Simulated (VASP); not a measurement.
Output of a VASP run:

### OSZICAR
```
       N       E                     dE             d eps       ncg     rms          rms(c)
DAV:   1    -0.888548451223E+02   -0.88855E+02   -0.10241E-05  2008   0.395E-02    0.280E-03
DAV:   2    -0.888548448316E+02    0.29074E-06   -0.48424E-06  1892   0.159E-02    0.184E-03
DAV:   3    -0.888548445266E+02    0.30499E-06   -0.66720E-07  1312   0.905E-03    0.984E-04
DAV:   4    -0.888548445254E+02    0.11642E-08   -0.55548E-07  1132   0.414E-03
   1 F= -.88854845E+02 E0= -.88854845E+02  d E =-.458334E-11
```

### OUTCAR
```
------------------------ aborting loop because EDIFF is reached ----------------------------------------
  FORCE on cell =-STRESS in cart. coord.  units (eV):
  Direction    XX          YY          ZZ          XY          YZ          ZX
  --------------------------------------------------------------------------------------
  Total       -5.0934579     -4.3492419     -4.1541134      0.0000000      0.0000000      0.0000000
  in kB      -12.1198324    -10.3489780     -9.8846715      0.0000000      0.0000000      0.0000000
  external PRESSURE =     -10.7844940 kB  Pullay stress =       0.0000000 kB
  volume of cell :      673.33
      direct lattice vectors                 reciprocal lattice vectors
     4.168898229  0.000000000  0.000000000     0.239871531  0.000000000  0.000000000
     0.000000000  5.895712809  0.000000000     0.000000000  0.169614775  0.000000000
     0.000000000  0.000000000 27.394859339     0.000000000  0.000000000  0.036503199
 POSITION                                       TOTAL-FORCE (eV/Angst)
 -----------------------------------------------------------------------------------
      0.00000      0.00000      8.59430         0.000000     -0.000000     -0.027360
      2.08445      2.94786     10.41322         0.000000     -0.000000     -0.017396
      0.00000      0.00000     12.73283         0.000000     -0.000000     -0.010001
      2.08445      2.94786     14.66203         0.000000     -0.000000      0.010001
      0.00000      0.00000     16.98164         0.000000     -0.000000      0.017396
      2.08445      2.94786     18.80056         0.000000     -0.000000      0.027360
      2.08445      1.39339      8.59789         0.000000      0.005658      0.016532
      0.00000      1.42127     10.46383         0.000000      0.012677      0.012852
      0.00000      4.47444     10.46383         0.000000     -0.012677      0.012852
      2.08445      4.50233      8.59789        -0.000000     -0.005658      0.016532
      2.08445      1.46997     12.68343         0.000000      0.001317      0.017211
      0.00000      1.47788     14.71143         0.000000     -0.001317     -0.017211
      0.00000      4.41783     14.71143         0.000000      0.001317     -0.017211
      2.08445      4.42574     12.68343         0.000000     -0.001317      0.017211
      2.08445      1.52658     16.93103         0.000000     -0.012677     -0.012852
      0.00000      1.55447     18.79697         0.000000     -0.005658     -0.016532
      0.00000      4.34124     18.79697         0.000000      0.005658     -0.016532
      2.08445      4.36913     16.93103         0.000000      0.012677     -0.012852
 -----------------------------------------------------------------------------------
    total drift:                                0.000000      0.000000      0.000000
  FREE ENERGIE OF THE ION-ELECTRON SYSTEM (eV)
  ---------------------------------------------------
  free  energy   TOTEN  =       -88.8548445254 eV

  energy  without entropy=      -88.8548445254  energy(sigma->0) =      -88.85484453

 total charge

# of ion       s       p       d       tot
------------------------------------------
    1        1.495   0.355   9.870  11.721
    2        1.534   0.312   9.867  11.713
    3        1.539   0.302   9.865  11.706
    4        1.539   0.302   9.865  11.706
    5        1.534   0.312   9.867  11.713
    6        1.495   0.355   9.870  11.721
    7        1.754   4.316   0.000   6.069
    8        1.754   4.318   0.000   6.072
    9        1.754   4.318   0.000   6.072
   10        1.754   4.316   0.000   6.069
   11        1.754   4.315   0.000   6.069
   12        1.754   4.315   0.000   6.069
   13        1.754   4.315   0.000   6.069
   14        1.754   4.315   0.000   6.069
   15        1.754   4.318   0.000   6.072
   16        1.754   4.316   0.000   6.069
   17        1.754   4.316   0.000   6.069
   18        1.754   4.318   0.000   6.072
--------------------------------------------------
tot         30.181  53.733  59.205 143.120
```
(Selected blocks of OUTCAR.)

File POSCAR:
```
PbF2(110) slab
1
    4.1688982290     0.0000000000     0.0000000000
    0.0000000000     5.8957128090     0.0000000000
    0.0000000000     0.0000000000    27.3948593387
Pb F
6 12
Direct
  0.0000000000   0.0000000000   0.3137192988
  0.5000000000   0.5000000000   0.3801157657
  0.0000000000   0.0000000000   0.4647890927
  0.5000000000   0.5000000000   0.5352109073
  0.0000000000   0.0000000000   0.6198842343
  0.5000000000   0.5000000000   0.6862807012
  0.5000000000   0.2363388452   0.3138504486
  0.0000000000   0.2410689010   0.3819632325
  0.0000000000   0.7589310990   0.3819632325
  0.5000000000   0.7636611548   0.3138504486
  0.5000000000   0.2493292208   0.4629858106
  0.0000000000   0.2506707792   0.5370141894
  0.0000000000   0.7493292208   0.5370141894
  0.5000000000   0.7506707792   0.4629858106
  0.5000000000   0.2589310990   0.6180367675
  0.0000000000   0.2636611548   0.6861495514
  0.0000000000   0.7363388452   0.6861495514
  0.5000000000   0.7410689010   0.6180367675
```

**Question.** Write an INCAR and KPOINTS that could have produced this output.

**Answer.** This is not unique; one that fits is the input of the run itself, PBEsol GGA, plane waves, VASP's PBE PAW potentials (set 64).

**KPOINTS**
```
Automatic mesh
0
Gamma
5 4 1
0 0 0
```

**INCAR**
```
# general
SYSTEM  = PbF2(110) slab
PREC    = Normal
ENCUT   = 450
LREAL   = Auto
LASPH   = .TRUE.

# electronic loop
EDIFF   = 1E-6
NELM    = 100
NELMIN  = 4
ALGO    = Normal
LMAXMIX = 4

# smearing
ISMEAR  = 0
SIGMA   = 0.05

# functional
GGA     = PS

# output
LWAVE   = .FALSE.
LCHARG  = .FALSE.
LORBIT  = 11
LVHAR   = .TRUE.

# other
LDIPOL  = .TRUE.
IDIPOL  = 3
DIPOL   = 0.5 0.5 0.5
```

POTCAR, in this order: Pb_d F (PBE.64 set). Program: vasp_std. Read from the step before: WAVECAR.

At this cut-off the stress carries a Pulay error, which pulls relaxed volumes low.

The cell is a thin slab with vacuum, built from PbF2 (fluorite, the β form): (110) face.
